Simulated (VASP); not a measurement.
Calculation: r2SCAN meta-GGA, VASP's PBE PAW potentials (set 64) (plane waves; VASP).

VASP ran on this input.

INCAR:
```
SYSTEM = Pt3Ti(111) slab
PREC = Normal
ENCUT = 400
EDIFF = 1E-6
NELM = 100
ALGO = Normal
LREAL = .FALSE.
LASPH = .TRUE.
ISMEAR = 1
SIGMA = 0.1
METAGGA = R2SCAN
LMIXTAU = .TRUE.
LMAXMIX = 6
LWAVE = .FALSE.
LCHARG = .FALSE.
NELMIN = 4
LDIPOL = .TRUE.
IDIPOL = 3
DIPOL = 0.5 0.5 0.5
LVHAR = .TRUE.
LORBIT = 11
```

**KPOINTS**
```
Automatic mesh
0
G
6 6 1
0 0 0
```

File POSCAR:
```
Pt3Ti(111) slab
1
    5.5510122368     0.0000000000     0.0000000000
   -2.7755066191     4.8073178608     0.0000000000
    0.0000000000     0.0000000000    24.0845042745
Ti Pt
4 12
Direct
  1.0000000000   1.0000000000   0.3599935902
  0.3333330000   0.6666670000   0.4502506263
  0.6666670000   0.3333330000   0.5497493737
  1.0000000000   0.0000000000   0.6400064098
  0.4954877946   0.5045122054   0.3592757073
  0.4954877946   0.9909755892   0.3592757073
  0.0090244108   0.5045122054   0.3592757073
  0.8336851725   0.1663148275   0.4527762301
  0.8336851725   0.6673713449   0.4527762301
  0.3326286551   0.1663148275   0.4527762301
  0.1663148275   0.8336851725   0.5472237699
  0.1663148275   0.3326286551   0.5472237699
  0.6673713449   0.8336851725   0.5472237699
  0.5045122054   0.4954877946   0.6407242927
  0.5045122054   0.0090244108   0.6407242927
  0.9909755892   0.4954877946   0.6407242927
```

POTCAR, in this order: Ti_sv Pt (PBE.64 set). Program: vasp_std. Read from the step before: WAVECAR.

Output of the run:

OUTCAR:
```
 ion  position               nearest neighbor table
   1  0.000  0.000  0.360-  10 2.75   9 2.75   8 2.75   5 2.78   5 2.78   6 2.78   6 2.78   7 2.78
                             7 2.78
   2  0.333  0.667  0.450-   7 2.69   6 2.69   5 2.69   8 2.78   8 2.78   9 2.78   9 2.78  10 2.78
                            10 2.78  11 2.83  13 2.83  12 2.83
   3  0.667  0.333  0.550-  16 2.69  15 2.69  14 2.69  11 2.78  11 2.78  12 2.78  12 2.78  13 2.78
                            13 2.78   8 2.83  10 2.83   9 2.83
   4  0.000  0.000  0.640-  13 2.75  12 2.75  11 2.75  14 2.78  14 2.78  15 2.78  15 2.78  16 2.78
                            16 2.78
   5  0.495  0.505  0.359-   2 2.69   7 2.70   6 2.70   1 2.78   1 2.78   9 2.78  10 2.78   7 2.85
                             6 2.85
   6  0.495  0.991  0.359-   2 2.69   7 2.70   5 2.70   1 2.78   1 2.78   8 2.78  10 2.78   7 2.85
                             5 2.85
   7  0.009  0.505  0.359-   2 2.69   6 2.70   5 2.70   1 2.78   1 2.78   8 2.78   9 2.78   6 2.85
                             5 2.85
   8  0.834  0.166  0.453-   1 2.75  10 2.77   9 2.77   2 2.78   2 2.78   6 2.78   7 2.78  12 2.78
                            13 2.78  10 2.78   9 2.78   3 2.83
   9  0.834  0.667  0.453-   1 2.75  10 2.77   8 2.77   2 2.78   2 2.78   5 2.78   7 2.78  13 2.78
                            11 2.78  10 2.78   8 2.78   3 2.83
  10  0.333  0.166  0.453-   1 2.75   9 2.77   8 2.77   2 2.78   2 2.78   5 2.78   6 2.78  12 2.78
                            11 2.78   9 2.78   8 2.78   3 2.83
  11  0.166  0.834  0.547-   4 2.75  13 2.77  12 2.77   3 2.78   3 2.78  15 2.78  16 2.78   9 2.78
                            10 2.78  13 2.78  12 2.78   2 2.83
  12  0.166  0.333  0.547-   4 2.75  13 2.77  11 2.77   3 2.78   3 2.78  14 2.78  16 2.78  10 2.78
                             8 2.78  13 2.78  11 2.78   2 2.83
  13  0.667  0.834  0.547-   4 2.75  12 2.77  11 2.77   3 2.78   3 2.78  14 2.78  15 2.78   9 2.78
                             8 2.78  12 2.78  11 2.78   2 2.83
  14  0.505  0.495  0.641-   3 2.69  16 2.70  15 2.70   4 2.78   4 2.78  12 2.78  13 2.78  16 2.85
                            15 2.85
  15  0.505  0.009  0.641-   3 2.69  16 2.70  14 2.70   4 2.78   4 2.78  11 2.78  13 2.78  16 2.85
                            14 2.85
  16  0.991  0.495  0.641-   3 2.69  15 2.70  14 2.70   4 2.78   4 2.78  11 2.78  12 2.78  15 2.85
                            14 2.85
  LATTYP: Found a hexagonal cell.
 ALAT       =     5.5510122368
 C/A-ratio  =     4.3387589951
 Subroutine PRICEL returns:
 Original cell was already a primitive cell.
 Subroutine GETGRP returns: Found 12 space group operations
The static configuration has the point symmetry D_3d.
...
```

### OSZICAR
```
       N       E                     dE             d eps       ncg     rms          rms(c)
DAV:   1    -0.678186692270E+03   -0.67819E+03   -0.31390E-05  1760   0.224E-02    0.110E-02
DAV:   2    -0.678186678970E+03    0.13300E-04   -0.84931E-05  2108   0.458E-02    0.245E-02
DAV:   3    -0.678186703245E+03   -0.24275E-04   -0.34548E-05  2036   0.307E-02    0.406E-03
DAV:   4    -0.678186707611E+03   -0.43661E-05   -0.48343E-06  1284   0.112E-02    0.256E-03
DAV:   5    -0.678186718484E+03   -0.10874E-04   -0.22687E-06  1108   0.866E-03    0.710E-04
DAV:   6    -0.678186712878E+03    0.56063E-05   -0.60073E-07   952   0.466E-03    0.615E-04
DAV:   7    -0.678186710287E+03    0.25907E-05   -0.22292E-07   784   0.267E-03    0.445E-04
DAV:   8    -0.678186698778E+03    0.11509E-04   -0.60955E-07   888   0.467E-03    0.250E-04
DAV:   9    -0.678186703772E+03   -0.49944E-05   -0.22315E-07   772   0.285E-03    0.230E-04
DAV:  10    -0.678186699778E+03    0.39942E-05   -0.21745E-07   772   0.281E-03    0.218E-04
DAV:  11    -0.678186702192E+03   -0.24140E-05   -0.27370E-07   768   0.318E-03    0.209E-04
DAV:  12    -0.678186696753E+03    0.54387E-05   -0.18172E-07   760   0.241E-03    0.207E-04
DAV:  13    -0.678186700834E+03   -0.40803E-05   -0.14460E-07   752   0.215E-03    0.207E-04
DAV:  14    -0.678186698641E+03    0.21929E-05   -0.70761E-08   736   0.142E-03    0.207E-04
DAV:  15    -0.678186698117E+03    0.52393E-06   -0.41216E-08   732   0.104E-03
   1 F= -.67818670E+03 E0= -.67818641E+03  d E =-.870861E-03
```

File OUTCAR:
```
------------------------ aborting loop because EDIFF is reached ----------------------------------------
  FORCE on cell =-STRESS in cart. coord.  units (eV):
  Direction    XX          YY          ZZ          XY          YZ          ZX
  --------------------------------------------------------------------------------------
  Total      -14.4326437    -14.4326452     -4.3057306      0.0000015      0.0000000     -0.0000000
  in kB      -35.9785568    -35.9785605    -10.7335825      0.0000037      0.0000000     -0.0000000
  external PRESSURE =     -27.5635666 kB  Pullay stress =       0.0000000 kB
  volume of cell :      642.71
      direct lattice vectors                 reciprocal lattice vectors
     5.551012237  0.000000000  0.000000000     0.180147324  0.104008119  0.000000000
    -2.775506619  4.807317861  0.000000000     0.000000000  0.208016201  0.000000000
     0.000000000  0.000000000 24.084504274     0.000000000  0.000000000  0.041520473
 POSITION                                       TOTAL-FORCE (eV/Angst)
 -----------------------------------------------------------------------------------
      0.00000      0.00000      8.67027         0.000000      0.000000      0.557790
     -0.00000      3.20488     10.84406         0.000000      0.000000     -0.803749
      2.77551      1.60244     13.24044         0.000000      0.000000      0.803749
      0.00000      0.00000     15.41424         0.000000      0.000000     -0.557790
      1.35018      2.42535      8.65298        -0.026478      0.015287      0.098468
     -0.00000      4.76393      8.65298         0.000000     -0.030575      0.098468
     -1.35018      2.42535      8.65298         0.026478      0.015287      0.098468
      4.16619      0.79953     10.90489        -0.039438      0.022769      0.003431
      2.77550      3.20827     10.90489         0.000000     -0.045539      0.003431
      1.38482      0.79953     10.90489         0.039438      0.022769      0.003431
     -1.39068      4.00779     13.17961         0.039438     -0.022769     -0.003431
      0.00000      1.59905     13.17961        -0.000000      0.045539     -0.003431
      1.39069      4.00779     13.17961        -0.039438     -0.022769     -0.003431
      1.42532      2.38197     15.43153         0.026478     -0.015287     -0.098468
      2.77551      0.04338     15.43153        -0.000000      0.030575     -0.098468
      4.12569      2.38197     15.43153        -0.026478     -0.015287     -0.098468
 -----------------------------------------------------------------------------------
    total drift:                               -0.000000      0.000000      0.000000
  FREE ENERGIE OF THE ION-ELECTRON SYSTEM (eV)
  ---------------------------------------------------
  free  energy   TOTEN  =      -678.1866981167 eV

  energy  without entropy=     -678.1858272558  energy(sigma->0) =     -678.18640783

 total charge

# of ion       s       p       d       tot
------------------------------------------
    1        2.204   6.114   1.713  10.031
    2        2.201   6.153   1.742  10.096
    3        2.201   6.153   1.742  10.096
    4        2.204   6.114   1.713  10.031
    5        0.705   0.508   8.033   9.247
    6        0.705   0.508   8.033   9.247
    7        0.705   0.508   8.033   9.247
    8        0.691   0.633   8.067   9.391
    9        0.691   0.633   8.067   9.391
   10        0.691   0.633   8.067   9.391
   11        0.691   0.633   8.067   9.391
   12        0.691   0.633   8.067   9.391
   13        0.691   0.633   8.067   9.391
   14        0.705   0.508   8.033   9.247
   15        0.705   0.508   8.033   9.247
   16        0.705   0.508   8.033   9.247
--------------------------------------------------
tot         17.189  31.380 103.513 152.082
```
(Selected blocks of OUTCAR.)

OUTCAR:
```
 val. band max:        0.8647184405   @ k =   0.1667  -0.0000   0.0000

 cond. band min:       0.9091559202   @ k =   0.1667  -0.0000   0.0000


 Fermi energy:         0.8757131005

 k-point     1 :       0.0000    0.0000    0.0000
  band No.  band energies     occupation
      1     -59.4198      2.00000
      2     -59.4190      2.00000
      3     -59.3887      2.00000
      4     -59.3886      2.00000
      5     -34.7000      2.00000
      6     -34.6999      2.00000
      7     -34.6362      2.00000
      8     -34.6359      2.00000
      9     -34.6319      2.00000
     10     -34.6316      2.00000
     11     -34.5481      2.00000
     12     -34.5427      2.00000
     13     -34.4917      2.00000
     14     -34.4917      2.00000
     15     -34.4914      2.00000
     16     -34.4914      2.00000
     17      -8.6007      2.00000
     18      -7.3059      2.00000
     19      -6.2201      2.00000
     20      -6.1599      2.00000
     21      -5.8356      2.00000
     22      -5.8340      2.00000
     23      -5.8340      2.00000
     24      -5.6008      2.00000
     25      -5.6008      2.00000
     26      -5.5803      2.00000
     27      -5.3252      2.00000
     28      -5.1900      2.00000
     29      -5.1900      2.00000
     30      -5.0510      2.00000
     31      -4.9323      2.00000
     32      -4.9323      2.00000
     33      -4.8084      2.00000
     34      -4.8084      2.00000
     35      -4.8001      2.00000
     36      -4.3835      2.00000
     37      -4.0780      2.00000
     38      -4.0780      2.00000
     39      -3.3413      2.00000
     40      -3.2351      2.00000
     41      -3.2351      2.00000
     42      -3.0985      2.00000
     43      -3.0985      2.00000
     44      -2.8630      2.00000
     45      -2.8080      2.00000
     46      -2.6864      2.00000
     47      -2.5483      2.00000
     48      -2.2543      2.00000
     49      -2.2543      2.00000
     50      -2.2423      2.00000
     51      -2.2423      2.00000
...
```

This is a single-point run at fixed atoms: the SCF loop converged, but the slab is not fully relaxed, with forces of up to 0.80 eV/Å left.  Unless said otherwise, spin-orbit coupling is left out, though it shifts the bands of the heavy elements here.

The cell is a thin slab with vacuum, built from Pt3Ti (L1_2): (111) face.
